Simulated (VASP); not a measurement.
# AgBr: screened Coulomb integrals of an active space by constrained RPA

AgBr, molecule in box, 2 atoms in the cell.

| Functional | Screened Coulomb integral, mean over all pairs of target states (eV) | Bare Coulomb integral, mean over all pairs (eV) | Screened exchange between different states, mean (eV) | Bare exchange between different states, mean (eV) | Time (s) |
|---|---|---|---|---|---|
| LDA | 5.31 | 8.46 | 0.12 | 0.16 | 29 |
| PBE | 5.23 | 8.39 | 0.12 | 0.16 | 33 |
| r2SCAN | 5.63 | 8.40 | 0.11 | 0.15 | 57 |
| PBE0 | 6.19 | 8.25 | 0.10 | 0.12 | 42 |
| HSE06 | 5.83 | 8.26 | 0.10 | 0.12 | 59 |

Limits: the molecule sits in a small periodic box, and no larger one was tried.

## Input of the first row

INCAR.step1:
```
SYSTEM = AgBr
ALGO = Normal
EDIFF = 1E-7
ENCUT = 350
GGA = CA
ISMEAR = -1
LASPH = .True.
LCHARG = .False.
LWAVE = .True.
NELM = 150
PREC = Accurate
SIGMA = 0.02
```

INCAR.step2, as INCAR.step1 but for:
```
- ALGO = Normal
- NELM = 150
+ ALGO = Exact
+ LOPTICS = .True.
+ NBANDS = 129
+ NELM = 1
```

INCAR.step3:
```
SYSTEM = AgBr
ALGO = CRPA
ENCUT = 350
ENCUTGW = 90
GGA = CA
ISMEAR = -1
LASPH = .True.
LCHARG = .False.
LOCALIZED_BASIS = BLOCH
LWAVE = .False.
NBANDS = 132
NCRPA_BANDS = 9 10
NTARGET_STATES = 9 10
PREC = Accurate
PRECFOCK = Fast
SIGMA = 0.02
```

KPOINTS:
```
k-points
0
Gamma
  1 1 1
```

POSCAR:
```
AgBr
1.0
    7.0500000000      0.0000000000      0.0000000000
    0.0000000000      5.7300000000      0.0000000000
    0.0000000000      0.0000000000      6.0300000000
Br Ag
1 1
Direct
    0.6454255300      0.4365968600      0.5857462700
    0.3545744700      0.5634031400      0.4142537300
```

Commands (each step's output is kept before the next begins):
```
cat potpaw_LDA.64/Br_GW/POTCAR potpaw_LDA.64/Ag_GW/POTCAR > POTCAR
cp INCAR.step1 INCAR
mpirun -np 4 vasp_std > vasp.out
cp INCAR.step2 INCAR
mpirun -np 4 vasp_std > vasp.out
cp INCAR.step3 INCAR
mpirun -np 4 vasp_std > vasp.out
```

Changes of the last row against the first:
```
(all steps)
- GGA = CA
+ GGA = PE
+ LHFCALC = True
+ HFSCREEN = 0.2
- cat potpaw_LDA.64/Br_GW/POTCAR potpaw_LDA.64/Ag_GW/POTCAR > POTCAR
+ cat potpaw_PBE.64/Br_GW/POTCAR potpaw_PBE.64/Ag_GW/POTCAR > POTCAR
```

VASP 6.6.1 took 29 s on 4 cores (Intel Xeon Platinum 8488C (Sapphire Rapids)), a shared host.
